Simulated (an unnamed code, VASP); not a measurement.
# PtSe2 in two plane-wave programs, part 2 of 2

One calculation is typed for both programs; each brings its own data sets. How far apart do they land? The cell is taken from a series of runs on this material, whose earlier steps may have relaxed, scaled, displaced or heated it; both programs get it as it stands.

VASP 6.6.1 and the unnamed code.

So far: The starting structure; VASP: zone-centre phonons, PBE, pair 1.

### 3. The unnamed code: zone-centre phonons, PBE, pair 1

Level of this step: the unnamed code beside VASP: Kohn-Sham DFT, plane waves, PBE (unnamed code).

The unnamed code runs on its PAW soft_1 files.

The same cell, functional and mesh now go to the unnamed code, which takes its cutoff from its data sets.

The input, input.yaml:

```yaml
crystal:
  lattice:
    - [3.7481554773, 0.0, 0.0]
    - [-1.8740777386, 3.375837775, 0.0]
    - [0.0, 0.0, 29.9272]
  atoms:
    - { symbol: Pt, position: [0.0, 0.0, 0.3341441899] }
    - { symbol: Se, position: [0.3299230856, 0.6598461712, 0.3765159525] }
    - { symbol: Se, position: [0.6700769144, 0.3401538288, 0.2917724273] }
  periodic: [true, true, false]
kpoints:
  mp_grid: { grid: [9, 9, 1] }
hamiltonian:
  xc: pbe
  pseudopotentials: { kind: paw, paw: { folder: soft_1 } }
scf:
  occupations: { method: fixed }
output:
  eigenvalues: true
phonons:
  method: dfpt
```

The run is started by

```console
dft run input.yaml --threads 4 --pin off --max-ram 16384MiB --backend cpu --events-out ev --progress --plain --runs-dir out
```

Numbers of over 12 decimals in the logs are rounded to 6 here.

Log:

```text
Warning: crystal.symmetry: narrowed to the stabiliser of the run's FFT grids — unitary ops 4 → 2. A phonons.method: dfpt run fills in the rows of the dynamical matrix that it does not solve by its symmetry operations, which is exact only for operations that map its FFT grids onto themselves: filled in by any other, the frequencies could depend on the order in which like atoms are typed, or, by more than the grids' own error, on where the crystal sits among the grids' points. Excluded: 2 operations. The run can therefore solve more perturbations, solve them on more k-points, or both, and cost more. [rest of the remark cut]
Engine: dft, aarch64-unknown-linux-gnu
Pseudopotentials: kind: paw
Pseudopotential: Pt, paw, valence charge 18, recommended cutoff 420 eV (normal), soft_1/Pt.paw
Pseudopotential: Se, paw, valence charge 16, recommended cutoff 420 eV (normal), soft_1/Se.paw
Functional definition: PBE
  parameter kappa = 0.804
  parameter beta = 0.066725
  exchange = pbe_x(kappa = kappa, mu = beta*pi^2/3)
  correlation = pbe_c(beta = beta)
Crystal: 3 atoms, lattice volume = 378.674 Å³
Basis set: ecut = 420 eV, 7453 PW (Γ), exchange–correlation on 54×54×432 points (8 copies of the dense FFT grid, shifted against one another)
Bands: 30, of which v1, the nominal top of the filled ones, is band 25 counted from 1 (24 counted from 0)
Symmetry: 4 space group operations
k-points: 25 of 81 (irreducible under 2 space group operations, time reversal used)
Non-local potential: Pt, projectors of the file, l = 0: 3, l = 1: 2, l = 2: 2, l = 3: 1
Non-local potential: Se, projectors of the file, l = 0: 2, l = 1: 2, l = 2: 3, l = 3: 1
PAW form: soft (Blöchl's): semilocal exchange-correlation on the pseudo side does not see the compensation charge
PAW one-centre angular grid: Pt, 590 points (default); XC on 64 Gauss nodes
PAW one-centre angular grid: Se, 590 points (default); XC on 64 Gauss nodes
Initial density: superposition of atomic densities (neutral atoms: chi_scale 0, normalization atom)
Initial wavefunctions: pseudopotential atomic-orbital guess
Functional: x = pbe(κ = 0.804, μ = 0.219515), c = pbe(β = 0.066725)
SCF iter   1: F=—  HF=-23464.847563 eV  |F-HF|=—  |Δ(HF+E_count)|=         —  Δρ=3.30e-2  dr2=4.67e0  ethr=3.10e-3  ⟨swp⟩=6.1  Hψ=3116  notcnv=0  defer=72
preconditioner: auto → Resta (q_TF=auto, 1.947 Å⁻¹)  ε∞=2.0  [insulator: Δε(μ)=1.484 eV  Ē_g=9.122 eV  n_scr=40 (ndim 8)  ℏωp=9.0 eV  f_vac=0.791  ε∞_Penn≈2.0  vacuum switching on, ρ_ref=6.0e-3 e/Å³]
SCF iter   2: F=—  HF=-23464.752666 eV  |F-HF|=—  |Δ(HF+E_count)|=   9.49e-2  Δρ=2.22e-2  dr2=3.79e0  ethr=3.10e-3  ⟨swp⟩=4.1  Hψ=2007  notcnv=0  defer=75
SCF iter   3: F=—  HF=-23464.044532 eV  |F-HF|=—  |Δ(HF+E_count)|=   7.08e-1  Δρ=7.86e-3  dr2=9.52e-2  ethr=3.10e-3  ⟨swp⟩=3.0  Hψ=1520  notcnv=0  defer=75
SCF iter   4: F=—  HF=-23464.028704 eV  |F-HF|=—  |Δ(HF+E_count)|=   1.58e-2  Δρ=7.78e-4  dr2=2.53e-3  ethr=1.90e-4  ⟨swp⟩=3.0  Hψ=1495  notcnv=0  defer=75
SCF iter   5: F=—  HF=-23464.028211 eV  |F-HF|=—  |Δ(HF+E_count)|=   4.94e-4  Δρ=2.40e-4  dr2=1.51e-4  ethr=5.06e-6  ⟨swp⟩=4.0  Hψ=1845  notcnv=0  defer=75
SCF iter   6: F=—  HF=-23464.028282 eV  |F-HF|=—  |Δ(HF+E_count)|=   7.16e-5  Δρ=5.73e-5  dr2=1.82e-5  ethr=3.01e-7  ⟨swp⟩=4.0  Hψ=1676  notcnv=0  defer=75
SCF iter   7: F=—  HF=-23464.028278 eV  |F-HF|=—  |Δ(HF+E_count)|=   4.41e-6  Δρ=1.66e-5  dr2=1.40e-6  ethr=3.64e-8  ⟨swp⟩=2.4  Hψ=1304  notcnv=0  defer=75
SCF iter   8: F=—  HF=-23464.028378 eV  |F-HF|=—  |Δ(HF+E_count)|=   1.00e-4  Δρ=5.41e-6  dr2=8.23e-8  ethr=2.80e-9  ⟨swp⟩=3.6  Hψ=1636  notcnv=0  defer=75
SCF iter   9: F=—  HF=-23464.028378 eV  |F-HF|=—  |Δ(HF+E_count)|=   6.43e-8  Δρ=1.46e-6  dr2=1.30e-8  ethr=1.65e-10  ⟨swp⟩=3.0  Hψ=1534  notcnv=0  defer=75
SCF iter  10: F=—  HF=-23464.028378 eV  |F-HF|=—  |Δ(HF+E_count)|=  4.33e-10  Δρ=1.53e-7  dr2=1.63e-10  ethr=2.60e-11  ⟨swp⟩=3.5  Hψ=1278  notcnv=0  defer=75
SCF iter  11: F=-23464.028378 eV  HF=-23464.028378 eV  |F-HF|=5.09e-11  |Δ(HF+E_count)|=  7.13e-10  Δρ=8.36e-8  dr2=3.91e-11  ethr=1.00e-12  ⟨swp⟩=27.4  Hψ=7283  notcnv=0
SCF 1 converged in 11 iterations: F = -23464.028378 eV  dr2 = 3.91e-11
  greatest PAW one-centre occupation: 1.000 electrons in one spin orbital (limit 2), on the Pt atom at site 0 (counted from 0), in its partial waves of l = 0
DFPT response loops at Γ: preconditioner auto → none (the input reference at scf.mixing.eps_inf says where Resta's filter doesn't serve); β = 0.50; Broyden in place of MSR1
SCF converged after 11 iterations
Free energy (F): -23464.028378 eV
Harris-Foulkes:  -23464.028378 eV  (|F-HF|=5.09e-11)
Internal energy: -23464.028378 eV  (E = F + TS)
E sigma→0 (E₀):  -23464.028378 eV
Fermi energy:    -5.672240 eV
--- Per-component energies (eV) ---
  E_band       = -1846.989997
  E_kinetic    = 814.216114
  E_local      = -117940.730503  (includes V_loc(G=0)·N_el)
  E_nonlocal   = -504.380583
  E_hartree    = 58464.664742
  E_xc         = -401.120875
  E_vxc        = -450.215857  (∫ρ·V_xc dr)
  E_paw        = -13744.524315  (= ΣΔE_a)
  E_vpaw       = -695.209456  (= ΣTr[D̂ρ^β])
  E_aug_tail   = 0.000355  (compensation charges beyond the density's cutoff)
  E_ewald      = 49847.846687
  E_smearing   = -0.000000  (= −TS)
  E_closure    = 0.000000  (closes the sum)
  Σ components = -23464.028378   (vs F -23464.028378, Δ=0.00e0)
--- Band table (eV; the first three rows and the last of 25) ---
  k-point 0: bands = [... 21 lower, -6.8374, -6.2487, -5.9638, -5.7427, -2.9345, -2.9093, -1.3211 (-1.3211°), -0.4959, ... 1 higher]
  k-point 1: bands = [... 21 lower, -7.3388, -6.0945, -5.8614, -5.7666, -3.6522, -3.0593, -0.8865 (-0.8866°), -0.2742, ... 1 higher]
  k-point 2: bands = [... 21 lower, -7.8629, -6.2200, -6.0159, -5.8047, -4.4580, -3.2238, -0.1493 (-0.1495°), -0.0396, ... 1 higher]
  k-point 24: bands = [... 21 lower, -7.8298, -7.3401, -7.0072, -5.9346, -4.1852, -3.6065, 0.0007, 0.8912, ... 1 higher]
  ° read free of the cell's end (the report's vacuum.weakly_bound_levels)
--- Phonons (Γ-DFPT): 9 representative perturbations + reference, on 25 of 81 k-points (Σ response iterations 39) ---
  ASR residual: 3.562e-4 → 0.000e0 eV/Å²; symmetrization residual: 2.473e-5 eV/Å²
  The last average, over the group as it would stand without the narrowing to the FFT grids, took up to 4.346e-6 eV/Å² of the zone centre's force constants
  ASR residual per site (eV/Å²): 3.56e-4 8.34e-5 8.85e-5
  Γ frequencies (cm⁻¹): 0.00 0.00 0.00 163.46 170.15 191.75 197.23 206.72 219.15
  non-analytic LO–TO correction: not included (Born effective charges unavailable; polar crystals: no LO–TO splitting at Γ)
```

The job ended after 74 s (4 threads of Arm Neoverse V2, shared host; peak memory 1.4 GiB).

### 4. Side by side

Known differences besides the potentials themselves: fixed occupations in the unnamed code, narrow Gaussian smearing in VASP; the unnamed code cuts the interaction across the vacuum, VASP repeats the sheet without a dipole correction; the data sets hold 50 valence electrons in the unnamed code (on its PAW soft_1 files) and 22 in VASP; the cutoff is 420 eV in the unnamed code and 500 eV in VASP. Total energies have different zeros and are not compared.

The two programs side by side:

| quantity | unnamed code | VASP | difference |
| --- | --- | --- | --- |
| optical mode 1 (cm⁻¹) | 163.5 | 163.5 | -0.04 % |
| optical mode 2 (cm⁻¹) | 170.2 | 170.2 | -0.06 % |
| optical mode 3 (cm⁻¹) | 191.8 | 192.0 | -0.15 % |
| optical mode 4 (cm⁻¹) | 197.2 | 197.7 | -0.24 % |
| optical mode 5 (cm⁻¹) | 206.7 | 207.1 | -0.18 % |
| optical mode 6 (cm⁻¹) | 219.2 | 219.6 | -0.20 % |

Modes are paired by rising frequency, not by their patterns, so a pair may set unlike modes beside each other; they are those without the splitting of longitudinal modes. Where the cell holds vacuum, a pressure given here is an average over it and none of the material.

### 5. VASP: zone-centre phonons, PBE, pair 2

Second derivatives magnify differences that forces hide, and they need a tight electronic threshold.

The input, INCAR:

```
SYSTEM = PtSe2
PREC = Accurate
ENCUT = 500
EDIFF = 1E-08
NELM = 120
ISMEAR = 0
SIGMA = 0.01
LREAL = .FALSE.
ALGO = Normal
GGA = PE
NBANDS = 17
LASPH = .TRUE.
LORBIT = 11
LWAVE = .FALSE.
LCHARG = .FALSE.
ISIF = 2
IBRION = 8
GGA_COMPAT = .FALSE.
EFERMI = MIDGAP
NELMDL = -8
KPAR = 2
```

The input, POSCAR:

```
PtSe2
1.0
    3.8231185868      0.0000000000      0.0000000000
   -1.9115592934      3.3109178178      0.0000000000
    0.0000000000      0.0000000000     29.9272000000
Pt Se
1 2
Direct
    0.0000000000      0.0000000000      0.3341441899
    0.3333333333      0.6666666667      0.3764882987
    0.6666666667      0.3333333333      0.2918000811
```

The input, KPOINTS:

```
Automatic mesh
0
Gamma
9 9 1
0 0 0
```

The projector-augmented-wave data sets are Pt and Se (PBE family, release 64).

The run is started by

```console
mpirun -np 2 vasp_std
```

Log:

```text
[... set-up lines as in an earlier step ...]
 entering main loop
       N       E                     dE             d eps       ncg     rms          rms(c)
DAV:   1     0.173524832243E+03    0.17352E+03   -0.63738E+03   408   0.861E+02
DAV:   2     0.636006365206E+01   -0.16716E+03   -0.15996E+03   689   0.153E+02
DAV:   3    -0.147565538400E+02   -0.21117E+02   -0.20994E+02   513   0.702E+01
DAV:   4    -0.151177111524E+02   -0.36116E+00   -0.36042E+00   539   0.109E+01
[...]
DAV:  28    -0.142687762524E+02   -0.54980E-07    0.61682E-10   443   0.649E-05    0.582E-05
DAV:  29    -0.142687763216E+02   -0.69219E-07   -0.54089E-11   372   0.803E-05    0.318E-05
DAV:  30    -0.142687763273E+02   -0.57230E-08    0.87111E-10   433   0.210E-05
   1 F= -.14268776E+02 E0= -.14268776E+02  d E =0.000000E+00
 Linear response reoptimize wavefunctions to high precision
DAV:   1    -0.142687763335E+02   -0.61914E-08    0.88602E-10   363   0.216E-05
DAV:   2    -0.142687763336E+02   -0.11369E-09    0.90849E-10   462   0.630E-06
[...]
RMM:  13    -0.758229702890E-01   -0.15138E-08    0.20471E-07  2382   0.164E-05    0.400E-07
RMM:  14    -0.758229710153E-01   -0.72627E-09    0.20880E-07  2026   0.155E-05    0.211E-07
RMM:  15    -0.758229712231E-01   -0.20781E-09    0.20254E-07  1972   0.155E-05    0.838E-08
 first order change of Fermi-energy   0.26492E-03
 force on displaced ion       2 direction 1 :  -7.378   0.000   0.002
 Linear response progress:
  Degree of freedom:   4/  4
       N       E                     dE             d eps       ncg     rms          rms(c)
RMM:   1    -0.113017998559E+00   -0.11302E+00    0.53578E-02   922   0.144E+00
RMM:   2    -0.111995408479E+00    0.10226E-02   -0.21113E-03   658   0.244E-01    0.147E-01
RMM:   3    -0.111806915504E+00    0.18849E-03   -0.16123E-04   718   0.580E-02    0.917E-02
RMM:   4    -0.111705457217E+00    0.10146E-03   -0.11239E-04   733   0.579E-02    0.200E-02
[...]
RMM:  14    -0.111760325061E+00   -0.68543E-07    0.72956E-08   791   0.119E-04    0.119E-05
RMM:  15    -0.111760360403E+00   -0.35342E-07    0.58959E-09   793   0.688E-05    0.677E-06
RMM:  16    -0.111760369841E+00   -0.94380E-08    0.14757E-08   791   0.514E-05    0.355E-06
 first order change of Fermi-energy  -0.51755E+00
 force on displaced ion       2 direction 3 :   0.000   0.000  -9.219
 Linear response finished
```

Hardware: 2 MPI ranks of AMD EPYC 9R45 (Zen 5), shared host.

From OUTCAR (step 5):

```text
  Total       -1.3892553     -1.3892553     -0.0184868     -0.0000000      0.0000000      0.0000000
  in kB       -5.8757103     -5.8757103     -0.0781879     -0.0000000      0.0000000      0.0000000
  external PRESSURE =      -3.9432029 kB  Pullay stress =       0.0000000 kB

 POSITION                                       TOTAL-FORCE (eV/Angst)
 -----------------------------------------------------------------------------------
      0.00000      0.00000     10.00000         0.000000     -0.000000     -0.000000
     -0.00000      2.20728     11.26724        -0.000000     -0.000000     -0.001871
      1.91156      1.10364      8.73276         0.000000      0.000000      0.001871
 -----------------------------------------------------------------------------------
    total drift:                               -0.000000      0.000000     -0.000024

[... 2 further parts left out ...]
```

### 6. The unnamed code: zone-centre phonons, PBE, pair 2

The same cell, functional and mesh now go to the unnamed code, which takes its cutoff from its data sets.

The cell is taken from a series of runs on this material, whose earlier steps may have relaxed, scaled, displaced or heated it; both programs get it as it stands.

input.yaml, the sections that differ from step 3:

```yaml
crystal:
  lattice:
    - [3.8231185868, 0.0, 0.0]
    - [-1.9115592934, 3.3109178178, 0.0]
    - [0.0, 0.0, 29.9272]
  atoms:
    - { symbol: Pt, position: [0.0, 0.0, 0.3341441899] }
    - { symbol: Se, position: [0.3333333333, 0.6666666667, 0.3764882987] }
    - { symbol: Se, position: [0.6666666667, 0.3333333333, 0.2918000811] }
  periodic: [true, true, false]
# kpoints, hamiltonian, scf, output, phonons: as in step 3
```

The run is started by

```console
dft run input.yaml --threads 4 --pin off --max-ram 16384MiB --backend cpu --events-out ev --progress --plain --runs-dir out
```

Log:

```text
[...]
Crystal: 3 atoms, lattice volume = 378.819 Å³
Basis set: ecut = 420 eV, 7385 PW (Γ), exchange–correlation on 54×54×432 points (8 copies of the dense FFT grid, shifted against one another)
Bands: 30, of which v1, the nominal top of the filled ones, is band 25 counted from 1 (24 counted from 0)
Symmetry: 12 space group operations
[...]
k-point 24: bands = [... 21 lower, -7.9508, -7.2389, -7.0149, -5.9768, -4.1354, -3.7187, 0.2047 (0.2047°), 0.8831, ... 1 higher]
  ° read free of the cell's end (the report's vacuum.weakly_bound_levels)
[...]
ASR residual: 3.406e-4 → 0.000e0 eV/Å²; symmetrization residual: 4.307e-5 eV/Å²
[...]
ASR residual per site (eV/Å²): 3.41e-4 8.91e-5 8.14e-5
  Γ frequencies (cm⁻¹): 0.00 0.00 0.00 167.28 167.28 191.61 202.66 202.66 219.33
[...]
[key lines of the parts left out:]
SCF converged after 11 iterations
Free energy (F): -23464.044065 eV
Fermi energy:    -5.731850 eV
```

The job ended after 51 s (4 threads of Arm Neoverse V2, shared host; peak memory 1.4 GiB).

### 7. Comparison

What differs besides the data sets and the points named for the pairs above, as far as they apply: the data sets hold 50 valence electrons in the unnamed code (on its PAW soft_1 files) and 22 in VASP. Total energies have different zeros and are not compared.

The two programs side by side:

| quantity | unnamed code | VASP | difference |
| --- | --- | --- | --- |
| optical mode 1 to 2 (cm⁻¹) | 167.3 | 167.4 | -0.08 % |
| optical mode 3 (cm⁻¹) | 191.6 | 191.9 | -0.15 % |
| optical mode 4 to 5 (cm⁻¹) | 202.7 | 203.1 | -0.21 % |
| optical mode 6 (cm⁻¹) | 219.3 | 219.7 | -0.16 % |

Modes are paired by rising frequency, not by their patterns, so a pair may set unlike modes beside each other; they are those without the splitting of longitudinal modes. Where the cell holds vacuum, a pressure given here is an average over it and none of the material.

### 8. Outcome

```
r.m.s. difference of the optical zone-centre modes, each program's sorted by frequency (zone-centre phonons, PBE, pair 1) : 0.33 cm⁻¹
r.m.s. difference of the optical zone-centre modes, each program's sorted by frequency (zone-centre phonons, PBE, pair 2) : 0.31 cm⁻¹
```

The r.m.s. difference of the optical zone-centre modes, each program's sorted by frequency is 0.33 cm⁻¹ (zone-centre phonons, PBE, pair 1). The data sets hold unlike numbers of valence electrons (50 in the unnamed code and 22 in VASP), so part of the differences may come from the potentials. How closely two codes agree says nothing of how well the functional describes the real material.

[Lines on the potential files, build, host, timing and source positions are cut from VASP's logs without a mark.]

[Logs are printed without paths, hosts, clocks, repeated set-up lines and the standing remarks that a program may print on its own settings, such as how far it seeks lower states.]

[Hosts, paths, dates, database ids (printed as entryN), source tags and the programs' standing remarks are cut or masked in the printed files.]

[VASP runs that did not converge can be left out without a line of their own.]
